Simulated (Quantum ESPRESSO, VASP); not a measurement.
Code comparison for ErPd (Pm-3m, 2 atoms in the cell)

Self-consistent single point.

```
CELL_PARAMETERS angstrom
      3.52730     0.00000     0.00000
      0.00000     3.52730     0.00000
      0.00000     0.00000     3.52730
ATOMIC_POSITIONS crystal
  Er 0.00000 0.00000 0.00000
  Pd 0.50000 0.50000 0.50000
```
Moments meant for the start (each program seeds them in its own way; μB, in the order of the atoms Er Pd): 3.0 0.0.

Shared settings, as Quantum ESPRESSO writes them: occupations = smearing; smearing = gaussian; degauss = 0.0073499 Ry; nspin = 2; K_POINTS = automatic 3 3 3 0 0 0. Potentials and cutoffs stand in the table.

```
code                                                             model  pressure (GPa)  size of the net moment (μB/atom)  cutoff
----------------  ----------------------------------------------------  --------------  --------------------------------  ------
VASP                        PBEsol, VASP's PBE PAW potentials (set 64)           -7.33                              1.00  300 eV
Quantum ESPRESSO  PBEsol, SSSP 1.1.2 efficiency (PBE) pseudopotentials           -6.00                              1.00   60 Ry
```

On VASP's run: spin-orbit coupling is off. With one magnetic atom in the cell only a parallel order is possible. With U or open f shells several self-consistent states can exist. The f electrons are in the valence without U or exact exchange, which can misplace them near the Fermi level. Spin-orbit terms, which matter for f shells, are left out.

The spread over the programs that give each value: size of the net moment within 0.00 μB/atom.

On the base mesh (8 8 8 0 0 0) the same programs gave: Quantum ESPRESSO pressure -6.10 GPa; VASP pressure -6.82 GPa. The net moment on that mesh was 2.42 μB per cell in Quantum ESPRESSO and 2.475 μB per cell in VASP, so the moments in the table, from the 3 3 3 mesh, are not converged with k-points.

VASP's run is marked for a possible Pulay error in its stress at this cutoff; no cutoff test was made.

The starting cell comes from a database of computed structures (which also holds hypothetical and non-ambient phases and stackings), without a prior relaxation at this level. Its lattice was rescaled by a random factor within 2.5 % of one.

Left out of this page: unnamed code (with a known weakness of the program); Elk (failed or unconverged); FLEUR (not drawn, or without a comparable value).
